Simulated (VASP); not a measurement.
Computed with PBE GGA with D3 dispersion (zero damping), VASP's PBE PAW potentials (set 64) (plane waves; VASP 6.6.1).

Input for VASP

### KPOINTS
```
k-points along high-symmetry lines
15
Line-mode
Reciprocal
  0.000000   0.000000   0.000000 ! GAMMA
 -0.500000  -0.500000   0.000000 ! X

 -0.500000  -0.500000   0.000000 ! X
 -0.375000  -0.375000   0.250000 ! U

 -0.375000  -0.000000   0.375000 ! K
  0.000000   0.000000   0.000000 ! GAMMA

  0.000000   0.000000   0.000000 ! GAMMA
  0.000000   0.000000   0.500000 ! L

  0.000000   0.000000   0.500000 ! L
 -0.500000  -0.250000   0.250000 ! W

 -0.500000  -0.250000   0.250000 ! W
 -0.500000  -0.500000   0.000000 ! X
```

File POSCAR:
```
HgSe
1
    0.0000000000     3.0851046692     3.0851046692
    3.0851046692     0.0000000000     3.0851046692
    3.0851046692     3.0851046692     0.0000000000
Hg Se
1 1
Direct
  0.0000000000   0.0000000000   0.0000000000
  0.2500000000   0.2500000000   0.2500000000
```

**INCAR**
```
SIGMA = 0.05   ! width (eV)
GGA = PE
LMAXMIX = 6   ! l cut-off of mixed one-centre charges
NELM = 100   ! most electronic steps
LREAL = .False.   ! projection in real space or not
ICHARG = 11
IVDW = 11   ! D3, zero damping
LASPH = .True.   ! aspherical one-centre terms
LWAVE = .False.
ALGO = Normal   ! blocked Davidson
LORBIT = 11   ! lm-projected
ISMEAR = 0   ! Gaussian
LCHARG = .False.
ENCUT = 520   ! plane-wave cut-off (eV)
SYSTEM = HgSe
EDIFF = 1E-7   ! SCF stop (eV)
PREC = Accurate
```

POTCAR, in this order: Hg Se (PBE.64 set). Program: vasp_std. Read from the step before: CHGCAR.

Output

### OSZICAR
```
       N       E                     dE             d eps       ncg     rms          rms(c)
DAV:   1     0.114884235489E+03    0.11488E+03   -0.87311E+03  2340   0.123E+03
DAV:   2     0.141821228828E+01   -0.11347E+03   -0.10806E+03  2670   0.284E+02
DAV:   3    -0.324548652388E+01   -0.46637E+01   -0.46224E+01  2720   0.582E+01
DAV:   4    -0.327186464299E+01   -0.26378E-01   -0.26363E-01  2595   0.447E+00
DAV:   5    -0.327202167759E+01   -0.15703E-03   -0.15703E-03  2720   0.319E-01
DAV:   6    -0.327202345863E+01   -0.17810E-05   -0.17809E-05  2670   0.301E-02
DAV:   7    -0.327202348816E+01   -0.29536E-07   -0.29660E-07  2710   0.318E-03
   1 F= -.38537260E+01 E0= -.38520681E+01  d E =-.331588E-02
```

OUTCAR:
```
 val. band max:        1.3406769458   @ k =   0.0000   0.0000   0.0000

 cond. band min:       1.4269513570   @ k =   0.0000   0.0000   0.0357



 k-point     1 :       0.0000    0.0000    0.0000
  band No.  band energies     occupation
      1     -11.8262      2.00000
      2      -5.5786      2.00000
      3      -5.5786      2.00000
      4      -5.5786      2.00000
      5      -4.9066      2.00000
      6      -4.9066      2.00000
      7       0.3498      2.00000
      8       1.3407      1.48452
      9       1.3407      1.48452
     10       1.3407      1.48452
     11       6.8849      0.00000
     12       6.8849      0.00000
     13       6.8849      0.00000

 k-point     2 :      -0.0357   -0.0357    0.0000
  band No.  band energies     occupation
      1     -11.8194      2.00000
      2      -5.5784      2.00000
      3      -5.5740      2.00000
      4      -5.5740      2.00000
      5      -4.9084      2.00000
      6      -4.9053      2.00000
      7       0.2142      2.00000
      8       1.3066      1.89363
      9       1.3066      1.89363
     10       1.4836      0.00070
     11       6.7851      0.00000
     12       6.9276      0.00000
     13       6.9276      0.00000

 k-point     3 :      -0.0714   -0.0714    0.0000
  band No.  band energies     occupation
      1     -11.7992      2.00000
      2      -5.5777      2.00000
      3      -5.5604      2.00000
      4      -5.5604      2.00000
      5      -4.9139      2.00000
      6      -4.9016      2.00000
      7      -0.0749      2.00000
      8       1.2082      1.99999
      9       1.2082      1.99999
     10       1.7929      0.00000
     11       6.5345      0.00000
     12       7.0522      0.00000
     13       7.0522      0.00000

 k-point     4 :      -0.1071   -0.1071    0.0000
  band No.  band energies     occupation
      1     -11.7666      2.00000
      2      -5.5753      2.00000
      3      -5.5381      2.00000
      4      -5.5381      2.00000
...
```

The density is held fixed in this step, so its total energy and stress have no physical meaning. Unless said otherwise, spin-orbit coupling is left out, though it shifts the bands of the heavy elements here.

The compound is HgSe in the zinc blende structure. It was relaxed first.
